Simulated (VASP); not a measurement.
Data:

```
CELL_PARAMETERS angstrom
      5.66866     0.00000     0.00000
      0.00000     4.00835     0.00000
      0.00000     0.00000    27.12803
ATOMIC_POSITIONS crystal
  Be 0.00000 0.00000 0.68470
  Be 0.50000 0.50000 0.61082
  Be 0.00000 0.00000 0.53694
  Be 0.50000 0.50000 0.46306
  Be 0.00000 0.00000 0.38918
  Be 0.50000 0.50000 0.31530
  Te 0.25000 0.00000 0.61082
  Te 0.75000 0.50000 0.68470
  Te 0.25000 0.00000 0.46306
  Te 0.75000 0.50000 0.53694
  Te 0.25000 0.00000 0.31530
  Te 0.75000 0.50000 0.38918
```

These are PBE GGA, VASP's PBE PAW potentials (set 64) (plane waves; VASP) values and carry that method's errors. Run with PREC = Normal, EDIFF = 1E-5, 400 eV cut-off, 4×5×1 Γ-centred mesh, Gaussian smearing of 0.050 eV, potentials Be Te.

The ions are relaxed. Which structure does the run end with?

```
CELL_PARAMETERS angstrom
      5.66866     0.00000     0.00000
      0.00000     4.00835     0.00000
      0.00000     0.00000    27.12803
ATOMIC_POSITIONS crystal
  Be 0.94399 0.00000 0.66723
  Be 0.51653 0.50000 0.61403
  Be 0.01453 0.00000 0.53602
  Be 0.51453 0.50000 0.46398
  Be 0.01653 0.00000 0.38597
  Be 0.44399 0.50000 0.33277
  Te 0.26576 0.00000 0.61059
  Te 0.74648 0.50000 0.69123
  Te 0.26271 0.00000 0.46185
  Te 0.76271 0.50000 0.53815
  Te 0.24648 0.00000 0.30877
  Te 0.76576 0.50000 0.38941
```

How much energy does the relaxation gain?

The energy (σ→0) changes by -87.6 meV/atom, in 15 ionic steps.

The cell is a thin slab with vacuum, built from BeTe (zinc blende): (110) face.
